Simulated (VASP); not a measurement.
# TaNbO6 (P4/mmm) in VASP: single point with r2SCAN

Aim: the single point of TaNbO6 with r2SCAN.

All numbers are computed with VASP 6.6.1; they aren't measurements. Logs are shortened: lines on timing, memory, paths and dates and some standing lists are left out, and cuts for length are marked.

### Step 1. The cell of the first run

Symmetry: P4/mmm, No. 123, tetragonal system. The conventional cell has a = 3.927 Å, b = 3.927 Å, c = 7.851 Å, α = 90.00°, β = 90.00°, γ = 90.00°. Within 2.6 Å of Ta (site symmetry 4/mmm) lie 6 O at 1.96 to 1.97 Å. Nb (site symmetry 4/mmm) has 6 O at 1.96 Å within 2.6 Å. Within 2.6 Å of O (site symmetry 4mm) lie 1 Nb at 1.96 Å and 1 Ta at 1.97 Å. Within 2.6 Å of O (site symmetry mmm) lie 2 Ta at 1.96 Å. O (site symmetry mmm) has 2 Nb at 1.96 Å within 2.6 Å.

### Step 2. Single point, r2SCAN

POSCAR

```
TaNbO6
1.0
    3.9268298822      0.0000000000      0.0000000000
    0.0000000000      3.9268298822      0.0000000000
    0.0000000000      0.0000000000      7.8506444947
Ta Nb O
1 1 6
Direct
    0.0000000000      0.0000000000      0.0000000000
    0.0000000000      0.0000000000      0.5000000000
    0.0000000000      0.0000000000      0.2503275950
    0.0000000000      0.0000000000      0.7496724050
    0.0000000000      0.5000000000      0.0000000000
    0.5000000000      0.0000000000      0.0000000000
    0.0000000000      0.5000000000      0.5000000000
    0.5000000000      0.0000000000      0.5000000000
```

INCAR.step1

```
PREC = Accurate
ENCUT = 660
ISMEAR = -1
SIGMA = 0.02
LREAL = False
LASPH = True
NELM = 120
NBANDS = 40
GGA = PE
ALGO = Normal
EDIFF = 1E-5
LWAVE = True
LCHARG = False
GGA_COMPAT = False
```

INCAR.step2

```
PREC = Accurate
ENCUT = 660
EDIFF = 1E-6
ISMEAR = -1
SIGMA = 0.02
LREAL = False
LASPH = True
NELM = 120
ALGO = Normal
ISIF = 2
LWAVE = False
LCHARG = True
METAGGA = R2SCAN
LMIXTAU = True
LELF = True
LVHAR = True
NBANDS = 40
ISTART = 1
GGA_COMPAT = False
```

KPOINTS

```
regular mesh
0
Gamma
  6 6 3
```

Potentials or basis: VASP PAW PBE potentials, release 64 (Ta_pv, Nb_sv, O).

Launch:

```
> cat potpaw_PBE.64/Ta_pv/POTCAR potpaw_PBE.64/Nb_sv/POTCAR potpaw_PBE.64/O/POTCAR > POTCAR
> cp INCAR.step1 INCAR
> mpirun -np 1 vasp_std > vasp.out
> cp INCAR.step2 INCAR
> mpirun -np 1 vasp_std > vasp.out
```

OUTCAR:

```text
PREC = Accurate
   ENCUT = 660
   EDIFF = 1E-6
   ISMEAR = -1
   LREAL = False
   LASPH = True
   NELM = 120
   ISIF = 2
   METAGGA = R2SCAN
   ISTART = 1

 ion  position               nearest neighbor table
   1  0.000  0.000  0.000-   5 1.96   6 1.96   5 1.96   6 1.96   3 1.97   4 1.97
   2  0.000  0.000  0.500-   3 1.96   4 1.96   7 1.96   8 1.96   7 1.96   8 1.96
   3  0.000  0.000  0.250-   2 1.96   1 1.97
   4  0.000  0.000  0.750-   2 1.96   1 1.97
   5  0.000  0.500  0.000-   1 1.96   1 1.96
   6  0.500  0.000  0.000-   1 1.96   1 1.96
   7  0.000  0.500  0.500-   2 1.96   2 1.96
   8  0.500  0.000  0.500-   2 1.96   2 1.96

  LATTYP: Found a simple tetragonal cell.
 ALAT       =     3.9268298822
 C/A-ratio  =     1.9992321364

  Lattice vectors:

 A1 = (   3.9268298822,   0.0000000000,   0.0000000000)
 A2 = (   0.0000000000,   3.9268298822,   0.0000000000)
 A3 = (   0.0000000000,   0.0000000000,   7.8506444947)

Analysis of symmetry for initial positions (statically):
=====================================================================
 Subroutine PRICEL returns:
 Original cell was already a primitive cell.

 Routine SETGRP: Setting up the symmetry group for a
 simple tetragonal supercell.

 Subroutine GETGRP returns: Found 16 space group operations
 (whereof 16 operations were pure point group operations)
 out of a pool of 16 trial point group operations.

The static configuration has the point symmetry D_4h.

Analysis of symmetry for dynamics (positions and initial velocities):
=====================================================================
 Subroutine PRICEL returns:
 Original cell was already a primitive cell.

 Routine SETGRP: Setting up the symmetry group for a
 simple tetragonal supercell.

 Subroutine GETGRP returns: Found 16 space group operations
 (whereof 16 operations were pure point group operations)
 out of a pool of 16 trial point group operations.

The dynamic configuration has the point symmetry D_4h.

 Subroutine INISYM returns: Found 16 space group operations
 (whereof 16 operations are pure point group operations),
 and found     1 'primitive' translations

----------------------------------------------------------------------------------------

                                     Primitive cell

  volume of cell :     121.0569

  direct lattice vectors                    reciprocal lattice vectors
     3.926829882  0.000000000  0.000000000     0.254658345  0.000000000  0.000000000
     0.000000000  3.926829882  0.000000000     0.000000000  0.254658345  0.000000000
     0.000000000  0.000000000  7.850644495     0.000000000  0.000000000  0.127378077

  length of vectors
     3.926829882  3.926829882  7.850644495     0.254658345  0.254658345  0.127378077

  position of ions in fractional coordinates (direct lattice)
     0.000000000  0.000000000  0.000000000
     0.000000000  0.000000000  0.500000000
     0.000000000  0.000000000  0.250327595
     0.000000000  0.000000000  0.749672405
     0.000000000  0.500000000  0.000000000
     0.500000000  0.000000000  0.000000000
     0.000000000  0.500000000  0.500000000
     0.500000000  0.000000000  0.500000000

  ion indices of the primitive-cell ions
   primitive index   ion index
                 1           1
                 2           2
                 3           3
                 4           4
                 5           5
                 6           6
                 7           7
                 8           8

----------------------------------------------------------------------------------------

 KPOINTS: regular mesh

Automatic generation of k-mesh.
 Grid dimensions read from file:
 generate k-points for:    6    6    3

 Generating k-lattice:

  Cartesian coordinates                     Fractional coordinates (reciprocal lattice)
     0.042443058  0.000000000  0.000000000     0.166666667  0.000000000  0.000000000
     0.000000000  0.042443058  0.000000000     0.000000000  0.166666667  0.000000000
     0.000000000  0.000000000  0.042459359     0.000000000  0.000000000  0.333333333

  Length of vectors
     0.042443058  0.042443058  0.042459359

  Shift w.r.t. Gamma in fractional coordinates (k-lattice)
     0.000000000  0.000000000  0.000000000

 Subroutine IBZKPT returns following result:
 ===========================================

 Found     20 irreducible k-points:

 Following reciprocal coordinates:
            Coordinates               Weight
  0.000000  0.000000  0.000000      1.000000
  0.166667  0.000000  0.000000      4.000000
  0.333333  0.000000  0.000000      4.000000
  0.500000  0.000000  0.000000      2.000000
  0.166667  0.166667  0.000000      4.000000
  0.333333  0.166667  0.000000      8.000000
[... 12 lines left out ...]
  0.500000  0.333333  0.333333      8.000000
  0.500000  0.500000  0.333333      2.000000
   k-points           NKPTS =     20   k-points in BZ     NKDIM =     20   number of bands    NBANDS=     40
   number of dos      NEDOS =    301   number of ions     NIONS =      8
   total plane-waves  NPLWV =  90720
   dimension x,y,z NGX =    36 NGY =   36 NGZ =   70
   dimension x,y,z NGXF=    72 NGYF=   72 NGZF=  140
   ions per type =               1   1   6
   NGX,Y,Z   is equivalent  to a cutoff of  15.24, 15.24, 14.82 a.u.
   NGXF,Y,Z  is equivalent  to a cutoff of  30.48, 30.48, 29.65 a.u.
 SYSTEM =  unknown system
   PREC   = accura    normal or accurate (medium, high low for compatibility)
   ISTART =      1    job   : 0-new  1-cont  2-samecut
   ICHARG =      0    charge: 1-file 2-atom 10-const
   ISPIN  =      1    spin polarized calculation?
   LNONCOLLINEAR =      F non collinear calculations
   LSORBIT =      F    spin-orbit coupling
   LASPH  =      T    aspherical Exc in radial PAW
   ENCUT  =  660.0 eV  48.51 Ry    6.96 a.u.   8.23  8.23 16.44*2*pi/ulx,y,z
   NELM   =    120;   NELMIN=  2; NELMDL=  0     # of ELM steps
   EDIFF  = 0.1E-05   stopping-criterion for ELM
   LREAL  =      F    real-space projection
   EDIFFG = 0.1E-04   stopping-criterion for IOM
   NSW    =      0    number of steps for IOM
   IBRION =     -1    ionic relax: 0-MD 1-quasi-New 2-CG
   NFREE  =      0    steps in history (QN), initial steepest desc. (CG)
   ISIF   =      2    stress and relaxation
   ISYM   =      2    0-nonsym 1-usesym 2-fastsym
   POTIM  = 0.5000    time-step for ionic-motion
   TEBEG  =    0.0;   TEEND  =   0.0 temperature during run
   PSTRESS=    0.0 pullay stress
   NELECT =      60.0000    total number of electrons
   NUPDOWN=      -1.0000    fix difference up-down
   EMIN   =  10.00;   EMAX   =-10.00  energy-range for DOS
   EFERMI =   0.00;   METHOD = LEGACY
   ISMEAR =    -1;   SIGMA  =   0.02  broadening in eV -4-tet -1-fermi 0-gaus
   EFERMI_NEDOS =   21; number of points for ismear=-14 and -15
   IALGO  =     38    algorithm
   IMIX   =      4    mixing-type and parameters
     AMIX     =   0.40;   BMIX     =  1.00
     AMIX_MAG =   1.60;   BMIX_MAG =  1.00
  volume/ion in A,a.u.               =      15.13       102.12
  Fermi-wavevector in a.u.,A,eV,Ry     =   1.295574  2.448279 22.837528  1.678511
  Thomas-Fermi vector in A             =   2.427085
   LORBIT       =      0    0 simple, 1 ext, 2 COOP (PROOUT), +10 PAW based schemes
   METAGGA = R2SCAN    functional components
   LHFCALC =     F    Hartree Fock is set to
   AEXX    =    0.0000 exact exchange contribution
   IVDW    =     0    specifies the selected vdW correction
   LEPSILON=     F    determine dielectric tensor
   LRPA    =     F    only Hartree local field effects (RPA)
 non-spin polarized calculation
  energy-cutoff  :      660.00
  volume of cell :      121.06
 maximum number of plane-waves:      4720
 NGX is ok and might be reduce to    36
   NGX = 17   NGY = 17   NGZ = 33

 number of electron      60.0000005 magnetization

 Free energy of the ion-electron system (eV)
  ---------------------------------------------------
  ext. energy  EPLUGINS =         0.00000000
  ---------------------------------------------------
  free energy    TOTEN  =      -127.62753129 eV

  energy without entropy =     -127.61529402  energy(sigma->0) =     -127.62141265

 E-fermi :  -0.3250     XC(G=0):  -9.8271

 val. band max:       -0.3411865358   @ k =   0.3333   0.3333   0.3333
 cond. band min:      -0.2748284247   @ k =   0.5000   0.3333   0.3333
 fundamental gap:      0.0663581112
 Fermi energy:        -0.3249622262

 k-point     1 :       0.0000    0.0000    0.0000
  band No.  band energies     occupation
      1     -56.4603      2.00000
      2     -35.1473      2.00000
      3     -35.0799      2.00000
      4     -35.0799      2.00000
      5     -31.9062      2.00000
      6     -31.8035      2.00000
[... 32 lines left out ...]
     39       6.8444      0.00000
     40       7.1211      0.00000

 k-point     2 :       0.1667    0.0000    0.0000
  band No.  band energies     occupation
      1     -56.4594      2.00000
      2     -35.1462      2.00000
      3     -35.1112      2.00000
      4     -35.0789      2.00000
      5     -31.9046      2.00000
      6     -31.8542      2.00000
[... 32 lines left out ...]
     39       7.3975      0.00000
     40       7.6217      0.00000

 k-point     3 :       0.3333    0.0000    0.0000
  band No.  band energies     occupation
      1     -56.4576      2.00000
      2     -35.1730      2.00000
      3     -35.1440      2.00000
      4     -35.0768      2.00000
      5     -31.9530      2.00000
      6     -31.9015      2.00000
[... 681 lines left out ...]
  band No.  band energies     occupation
      1     -56.4540      2.00000
      2     -35.1999      2.00000
      3     -35.1685      2.00000
      4     -35.1388      2.00000
      5     -31.9963      2.00000
      6     -31.9466      2.00000
[... 32 lines left out ...]
     39      10.0037      0.00000
     40      10.3049      0.00000

 k-point    20 :       0.5000    0.5000    0.3333
  band No.  band energies     occupation
      1     -56.4531      2.00000
      2     -35.1988      2.00000
      3     -35.1988      2.00000
      4     -35.1377      2.00000
      5     -31.9947      2.00000
      6     -31.9947      2.00000
[... 32 lines left out ...]
     39       9.8352      0.00000
     40      10.4811      0.00000

------------------------ aborting loop because EDIFF is reached ----------------------------------------

  FORCE on cell =-STRESS in cart. coord.  units (eV):
  Direction    XX          YY          ZZ          XY          YZ          ZX
  --------------------------------------------------------------------------------------
  -------------------------------------------------------------------------------------
  Total       -0.2217475     -0.2217475     -0.0912326      0.0000000     -0.0000000      0.0000000
  in kB       -2.9348091     -2.9348091     -1.2074549      0.0000000     -0.0000000      0.0000000
  external PRESSURE =      -2.3590244 kB  Pullay stress =       0.0000000 kB

 VOLUME and BASIS-vectors are now :
 -----------------------------------------------------------------------------
  energy-cutoff  :      660.00
  volume of cell :      121.06
      direct lattice vectors                 reciprocal lattice vectors
     3.926829882  0.000000000  0.000000000     0.254658345  0.000000000  0.000000000
     0.000000000  3.926829882  0.000000000     0.000000000  0.254658345  0.000000000
     0.000000000  0.000000000  7.850644495     0.000000000  0.000000000  0.127378077

 POSITION                                       TOTAL-FORCE (eV/Angst)
 -----------------------------------------------------------------------------------
      0.00000      0.00000      0.00000        -0.000000     -0.000000      0.000000
      0.00000      0.00000      3.92532        -0.000000     -0.000000      0.000000
      0.00000      0.00000      1.96523         0.000000      0.000000      0.039372
      0.00000      0.00000      5.88541        -0.000000      0.000000     -0.039372
      0.00000      1.96341      0.00000        -0.000000     -0.000000      0.000000
      1.96341      0.00000      0.00000        -0.000000     -0.000000      0.000000
      0.00000      1.96341      3.92532        -0.000000     -0.000000      0.000000
      1.96341      0.00000      3.92532        -0.000000     -0.000000      0.000000
 -----------------------------------------------------------------------------------
    total drift:                                0.000000      0.000000      0.000000

  FREE ENERGIE OF THE ION-ELECTRON SYSTEM (eV)
  ---------------------------------------------------
  free  energy   TOTEN  =      -127.6275312907 eV

  energy  without entropy=     -127.6152940170  energy(sigma->0) =     -127.62141265
```

Run time: 15 min. Hardware: 1 thread of Oxide Virtual Turin-like, shared host; peak memory 0.36 GiB.

Results:

```yaml
Free_energy: -127.6275 eV
Pressure: -0.2 GPa
Largest_force: 0.039 eV/Å
Band_gap_on_the_k_mesh: zero (bands 30 and 31 overlap by 0.90 eV)
```

Forces in eV/Å, atoms in the order of the input:
```
Ta   0.000  0.000  0.000
Nb   0.000  0.000  0.000
O    0.000  0.000  0.039
O    0.000  0.000 -0.039
O    0.000  0.000  0.000
O    0.000  0.000  0.000
O    0.000  0.000  0.000
O    0.000  0.000  0.000
```

Levels at points of the mesh, in eV from the Fermi level:
```tsv
k point	band 27	band 28	band 29	band 30	band 31	band 32	band 33	band 34
(0.00, 0.00, 0.00)	-0.58	-0.58	-0.53	-0.53	-0.53	2.78	3.06	3.06
(0.50, 0.00, 0.00)	-1.33	-0.96	-0.58	-0.58	0.32	3.12	5.32	5.59
(0.50, 0.50, 0.00)	-1.34	0.32	0.33	0.33	0.33	5.62	5.62	6.60
```

Caveat: the PAW data sets were made with another functional, which shifts forces and pressure a little; spin-orbit coupling is left out, which moves the levels of the heavy elements.

The gap in the log of VASP goes by the Fermi energy; the results here count the filled bands.